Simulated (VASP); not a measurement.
# NiO with PBE + D3(BJ) + U: from relaxation to properties, part 7 of 10

What structure does NiO take at this level, and what are its properties? The start is a cell from a database of measured crystal structures.

VASP 6.6.1, plane waves and PAW; the level of theory is named at each step.

Still holding for the runs below: The magnetic order is the lowest of the few collinear ones that converged above; longer or canted patterns were not tried. The cell is doubled for it, so bands and modes from the zone boundary of the chemical cell fold onto Γ and the labels are those of the larger cell.

So far, gap on the k-mesh (eV): step 2 (magnetic order: ferromagnetic) 1.92; step 3 (magnetic order: antiferromagnetic, q = (0, 0, 1/2)) 3.16; step 4 (magnetic order: antiferromagnetic, q = (1/2, 1/2, 0)) 2.04; step 6 (full relaxation (PBE + D3(BJ) + U)) 3.17; step 7 (density, ELF and potential (PBE + D3(BJ) + U)) 3.17.

## (9) Density of states (PBE + D3(BJ) + U)

Level of this step: PBE with D3(BJ), DFT+U (Ni d 5 eV), spin-polarised from an antiferromagnetic start; plane waves and PAW (Ni, O) (VASP).

Here the states are counted by energy and projected on the atoms. The mesh is finer than in the run before.

File INCAR:

```
SYSTEM = NiO
PREC = Accurate
ENCUT = 520
EDIFF = 1E-06
NELM = 100
ISMEAR = -5
SIGMA = 0.05
LREAL = .FALSE.
ALGO = Normal
GGA = PE
IVDW = 12
NBANDS = 32
ISPIN = 2
MAGMOM = 1.688 -1.688 0 0
LDAU = .TRUE.
LDAUTYPE = 2
LDAUL = 2 -1
LDAUU = 5 0
LDAUJ = 0 0
LDAUPRINT = 1
LASPH = .TRUE.
LMAXMIX = 4
LORBIT = 11
LWAVE = .FALSE.
LCHARG = .FALSE.
KPAR = 4
NEDOS = 2001
```

File POSCAR:

```
NiO
1.0
    0.0000000000      2.0829255300      2.0829255300
    2.0829255300      0.0000000000      2.0829255300
    4.1646130828      4.1646130828      0.0012379773
Ni O
2 2
Direct
    0.0000000000      0.0000000000      0.0000000000
    0.0000000000      0.0000000000      0.5000000000
    0.5000000000      0.5000000000      0.2500000000
    0.5000000000      0.5000000000      0.7500000000
```

File KPOINTS:

```
Automatic mesh
0
Gamma
14 14 14
0 0 0
```

The projector-augmented-wave data sets are Ni and O (PBE family, release 64).

On the command line:

```
$ mpirun -np 4 vasp_std
```

Log:

```text
[... set-up lines as in an earlier step ...]
 entering main loop
       N       E                     dE             d eps       ncg     rms          rms(c)
DAV:   1     0.257551542838E+03    0.25755E+03   -0.13994E+04 39072   0.134E+03
DAV:   2     0.579139105388E+01   -0.25176E+03   -0.22192E+03 37704   0.316E+02
DAV:   3    -0.203156031418E+02   -0.26107E+02   -0.24462E+02 42400   0.105E+02
DAV:   4    -0.207919858854E+02   -0.47638E+00   -0.47509E+00 42896   0.145E+01
DAV:   5    -0.208002620223E+02   -0.82761E-02   -0.82754E-02 46112   0.183E+00    0.218E+01
DAV:   6    -0.196778640480E+02    0.11224E+01   -0.89412E+00 49504   0.772E+01    0.247E+01
DAV:   7    -0.205930213721E+02   -0.91516E+00   -0.28644E+00 41752   0.314E+01    0.122E+01
DAV:   8    -0.207537210432E+02   -0.16070E+00   -0.55795E-01 52560   0.106E+01    0.829E+00
DAV:   9    -0.208649830131E+02   -0.11126E+00   -0.87550E-02 47088   0.777E+00    0.176E+00
DAV:  10    -0.208708951375E+02   -0.59121E-02   -0.30037E-02 52656   0.270E+00    0.329E-01
DAV:  11    -0.208725013494E+02   -0.16062E-02   -0.12934E-02 43632   0.790E-01    0.116E-01
DAV:  12    -0.208727561411E+02   -0.25479E-03   -0.11558E-04 53888   0.109E-01    0.677E-02
DAV:  13    -0.208728506867E+02   -0.94546E-04   -0.78593E-05 51760   0.183E-01    0.295E-02
DAV:  14    -0.208728658776E+02   -0.15191E-04   -0.46246E-05 49368   0.858E-02    0.799E-03
DAV:  15    -0.208728674905E+02   -0.16129E-05   -0.48517E-06 44016   0.262E-02    0.558E-03
DAV:  16    -0.208728677023E+02   -0.21176E-06   -0.58935E-07 31808   0.145E-02
   1 F= -.21941571E+02 E0= -.21941571E+02  d E =0.000000E+00  mag=     0.0000
```

Wall time 83 s (4 MPI ranks of Intel Xeon 6975P-C (Granite Rapids), shared host); peak memory 2.4 GiB; 5.4 min of CPU time.

OUTCAR, selected parts (step 9):

```text
   k-points           NKPTS =    288   k-points in BZ     NKDIM =    288   number of bands    NBANDS=     32

   NELECT =      32.0000    total number of electrons

atom =   1  type =  1  l = 2

 onsite density matrix

spin component  1

  0.9802 -0.0000 -0.0000 -0.0000  0.0000
 -0.0000  0.9802 -0.0000  0.0000  0.0000
 -0.0000 -0.0000  1.0243 -0.0000 -0.0000
 -0.0000  0.0000 -0.0000  0.9802 -0.0000
  0.0000  0.0000 -0.0000 -0.0000  1.0243

spin component  2

  0.9778 -0.0000  0.0003 -0.0000 -0.0000
 -0.0000  0.9778  0.0002  0.0000 -0.0003
  0.0003  0.0002  0.1775  0.0002  0.0000
 -0.0000  0.0000  0.0002  0.9778  0.0003
 -0.0000 -0.0003  0.0000  0.0003  0.1775

 occupancies and eigenvectors

  o =  0.1775  v =  0.0000  0.0000  0.0000  0.0000  0.0000 -0.0004 -0.0002  1.0000 -0.0002 -0.0000      0.0000  0.0000  0.0000  0.0000  0.0000  0.0000  0.0000  0.0000  0.0000  0.0000
  o =  0.1775  v =  0.0000  0.0000  0.0000  0.0000  0.0000 -0.0000  0.0003  0.0000 -0.0003  1.0000      0.0000  0.0000  0.0000  0.0000  0.0000  0.0000  0.0000  0.0000  0.0000  0.0000
  o =  0.9778  v =  0.0000  0.0000  0.0000  0.0000  0.0000  0.0000  0.7071  0.0000 -0.7071 -0.0005      0.0000  0.0000  0.0000  0.0000  0.0000  0.0000  0.0000  0.0000  0.0000  0.0000
  o =  0.9778  v =  0.0000  0.0000  0.0000  0.0000  0.0000  0.8165  0.4082  0.0005  0.4083  0.0000      0.0000  0.0000  0.0000  0.0000  0.0000  0.0000  0.0000  0.0000  0.0000  0.0000
  o =  0.9778  v =  0.0000  0.0000  0.0000  0.0000  0.0000 -0.5774  0.5774 -0.0000  0.5774  0.0000      0.0000  0.0000  0.0000  0.0000  0.0000  0.0000  0.0000  0.0000  0.0000  0.0000
  o =  0.9802  v =  0.0000 -0.7071  0.0000  0.7071  0.0003  0.0000  0.0000  0.0000  0.0000  0.0000      0.0000  0.0000  0.0000  0.0000  0.0000  0.0000  0.0000  0.0000  0.0000  0.0000
  o =  0.9802  v =  0.8165  0.4083  0.0003  0.4082 -0.0000  0.0000  0.0000  0.0000  0.0000  0.0000      0.0000  0.0000  0.0000  0.0000  0.0000  0.0000  0.0000  0.0000  0.0000  0.0000
  o =  0.9802  v = -0.5774  0.5773 -0.0000  0.5773 -0.0000  0.0000  0.0000  0.0000  0.0000  0.0000      0.0000  0.0000  0.0000  0.0000  0.0000  0.0000  0.0000  0.0000  0.0000  0.0000
  o =  1.0243  v =  0.0002  0.0001 -1.0000  0.0001  0.0000  0.0000  0.0000  0.0000  0.0000  0.0000      0.0000  0.0000  0.0000  0.0000  0.0000  0.0000  0.0000  0.0000  0.0000  0.0000
  o =  1.0243  v =  0.0000  0.0002  0.0000 -0.0002  1.0000  0.0000  0.0000  0.0000  0.0000  0.0000      0.0000  0.0000  0.0000  0.0000  0.0000  0.0000  0.0000  0.0000  0.0000  0.0000

atom =   2  type =  1  l = 2

 onsite density matrix

spin component  1

spin component  2

 occupancies and eigenvectors

  o =  0.1775  v = -0.0004 -0.0002  1.0000 -0.0002 -0.0000  0.0000  0.0000  0.0000  0.0000  0.0000      0.0000  0.0000  0.0000  0.0000  0.0000  0.0000  0.0000  0.0000  0.0000  0.0000
  o =  0.1775  v =  0.0000 -0.0003 -0.0000  0.0003 -1.0000  0.0000  0.0000  0.0000  0.0000  0.0000      0.0000  0.0000  0.0000  0.0000  0.0000  0.0000  0.0000  0.0000  0.0000  0.0000
  o =  0.9778  v =  0.0000  0.7071  0.0000 -0.7071 -0.0005  0.0000  0.0000  0.0000  0.0000  0.0000      0.0000  0.0000  0.0000  0.0000  0.0000  0.0000  0.0000  0.0000  0.0000  0.0000
  o =  0.9778  v =  0.8165  0.4082  0.0005  0.4082  0.0000  0.0000  0.0000  0.0000  0.0000  0.0000      0.0000  0.0000  0.0000  0.0000  0.0000  0.0000  0.0000  0.0000  0.0000  0.0000
  o =  0.9778  v = -0.5774  0.5774 -0.0000  0.5774  0.0000  0.0000  0.0000  0.0000  0.0000  0.0000      0.0000  0.0000  0.0000  0.0000  0.0000  0.0000  0.0000  0.0000  0.0000  0.0000
  o =  0.9802  v =  0.0000  0.0000  0.0000  0.0000  0.0000 -0.0000  0.7071 -0.0000 -0.7071 -0.0003      0.0000  0.0000  0.0000  0.0000  0.0000  0.0000  0.0000  0.0000  0.0000  0.0000
  o =  0.9802  v =  0.0000  0.0000  0.0000  0.0000  0.0000  0.8165  0.4083  0.0003  0.4082 -0.0000      0.0000  0.0000  0.0000  0.0000  0.0000  0.0000  0.0000  0.0000  0.0000  0.0000
  o =  0.9802  v =  0.0000  0.0000  0.0000  0.0000  0.0000 -0.5774  0.5773 -0.0000  0.5773 -0.0000      0.0000  0.0000  0.0000  0.0000  0.0000  0.0000  0.0000  0.0000  0.0000  0.0000
  o =  1.0243  v =  0.0000  0.0000  0.0000  0.0000  0.0000 -0.0002 -0.0001  1.0000 -0.0001  0.0000      0.0000  0.0000  0.0000  0.0000  0.0000  0.0000  0.0000  0.0000  0.0000  0.0000
  o =  1.0243  v =  0.0000  0.0000  0.0000  0.0000  0.0000  0.0000  0.0002 -0.0000 -0.0002  1.0000      0.0000  0.0000  0.0000  0.0000  0.0000  0.0000  0.0000  0.0000  0.0000  0.0000

 E-fermi :   6.5294

 spin component 1
 k-point     1 :       0.0000    0.0000    0.0000
  band No.  band energies     occupation
    ...
     12       5.5087      1.00000
     13       5.5087      1.00000
     14       5.5165      1.00000
     15       5.6953      1.00000
     16       5.6954      1.00000
     17       9.8587      0.00000
     18      10.4342      0.00000
     19      10.4348      0.00000
     20      13.7690      0.00000
     21      18.3648      0.00000
    ...

 k-point     2 :       0.0714    0.0000    0.0000
  band No.  band energies     occupation
    ...
     12       5.2080      1.00000
     13       5.2239      1.00000
     14       5.2832      1.00000
     15       5.9216      1.00000
     16       5.9771      1.00000
     17      10.2537      0.00000
     18      10.3447      0.00000
     19      10.3900      0.00000
     20      14.1009      0.00000
     21      18.2934      0.00000
    ...

 Edisp (eV)   -1.06870

  Total       0.00508     0.00508     0.00508    -0.01590     0.01590     0.01590
  in kB       0.22544     0.22544     0.22544    -0.70503     0.70503     0.70503
  external pressure =        0.23 kB  Pullay stress =        0.00 kB

 POSITION                                       TOTAL-FORCE (eV/Angst)
 -----------------------------------------------------------------------------------
      0.00000      0.00000      0.00000        -0.000000      0.000000     -0.000000
      2.08231      2.08231      0.00062         0.000000      0.000000     -0.000000
      2.08262      2.08262      2.08324        -0.000000     -0.000000      0.000000
      4.16492      4.16492      2.08385         0.000000     -0.000000      0.000000
 -----------------------------------------------------------------------------------
    total drift:                                0.000000     -0.000000     -0.000000

  FREE ENERGIE OF THE ION-ELECTRON SYSTEM (eV)
  ---------------------------------------------------
  free  energy   TOTEN  =       -21.9415709193 eV

  energy  without entropy=      -21.9415709193  energy(sigma->0) =      -21.94157092

[... 8 parts as in an earlier step ...]

[... 9 further parts left out ...]
```

This step gave:

| Property | Result |
| --- | --- |
| irreducible k-points | 288 |
| Fermi energy | 6.529 eV |
| pressure | 0.02254 GPa |
| conduction bottom at k | -0.2143, -0.2143, 0.07143 |
| least direct gap at k | -0.1429, 0, 0.3571 |
| gap on the k-mesh | 3.147 eV |
| least direct gap on the k-mesh | 3.583 eV |

The density of states has structure finer than the step of the table below, so its rows give means over 1 eV, whole bins alone (the curve runs from -12.0 to 11.1 eV). Peaks (eV: height): total -5.6: 14.6, -1.5: 9.77, -0.8: 7.67, 3.8: 9.12; Ni d -5.6: 10.1, -3.0: 5.99, -1.5: 6.03, 3.8: 7.43; O p -5.6: 2.58, -2.1: 1.79, -1.5: 2.45, -0.8: 3.41; Ni p -5.6: 0.255, -5.1: 0.356, -2.2: 0.168, -0.8: 0.271; Ni s -6.2: 0.397, -1.5: 0.287, 8.3: 0.410, 10.4: 0.329.

States under -12.0 eV and over 11.1 eV are left out; both spin channels agree and are summed. Density of states against energy, zero at the valence-band top; means over each step; values in states/eV/cell:

```tsv
energy (eV)	total	Ni d	O p	Ni p	Ni s
-8	0	0	0	0	0
-7	0.275	0.0772	0.0820	0.00308	0.0406
-6	4.51	2.51	1.01	0.110	0.189
-5	3.38	1.63	0.862	0.175	0.0902
-4	3.45	2.39	0.535	0.0793	0.0307
-3	4.48	3.58	0.509	0.0591	0.0341
-2	6.37	4.00	1.50	0.132	0.152
-1	4.84	2.01	2.05	0.146	0.0458
0	0.765	0.225	0.415	0.0212	0.00181
1	0	0	0	0	0
2	0	0	0	0	0
3	0.429	0.343	0.0231	0.00386	0.0179
4	3.62	2.93	0.402	0.0414	0.0417
5	0.106	0.00583	0.0203	0.00489	0.0281
6	0.208	0.00925	0.0493	0.0152	0.0480
7	0.462	0.0182	0.103	0.0633	0.0785
8	1.02	0.0390	0.193	0.145	0.228
9	1.23	0.0419	0.222	0.163	0.352
10	0.905	0.0344	0.165	0.122	0.279
```

The gap on this mesh is 3.15 eV. In the top eV of the valence band the largest shares in the PAW spheres are O p 48 % and Ni d 36 %. The rest lies in smaller channels or between the spheres.

[end of part 7 of 10]

[Lines on the potential files, build, host, timing and source positions are cut from VASP's logs without a mark.]

[Logs are printed without paths, hosts, clocks, repeated set-up lines and the standing remarks that a program may print on its own settings, such as how far it seeks lower states.]

[Hosts, paths, dates, database ids (printed as entryN), source tags and the programs' standing remarks are cut or masked in the printed files.]

[A measured line is paired with the nearest computed mode of its activity, which favours agreement.]

[In band tables of VASP the shares of atoms and orbitals are scaled to a sum of 1 inside the atoms' spheres.]
